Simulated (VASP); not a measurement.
Input:

```yaml
crystal:
  lattice:
    - [3.71615, 0.00000, 0.00000]
    - [0.00000, 3.71615, 0.00000]
    - [0.00000, 0.00000, 3.71615]
  atoms:
    - { symbol: Cu, position: [0.00000, 0.50000, 0.50000] }
    - { symbol: Cu, position: [0.50000, 0.00000, 0.50000] }
    - { symbol: Cu, position: [0.50000, 0.50000, 0.00000] }
    - { symbol: Au, position: [0.00000, 0.00000, 0.00000] }
```

Method: PBEsol GGA, VASP's PBE PAW potentials (set 64) (plane waves; VASP). Settings: PREC = Normal, EDIFF = 1E-5, 400 eV cut-off, 11×11×11 Γ-centred mesh, first-order Methfessel-Paxton smearing of 0.10 eV, potentials Cu Au.

Question: Give the stress tensor in GPa (positive for a compressed cell).

Answer: 
```
-1.03   0.00   0.00
 0.00  -1.03   0.00
 0.00   0.00  -1.03
```
The pressure is its mean diagonal, -1.03 GPa.

The compound is Cu3Au in the L1_2 structure. It was relaxed first.
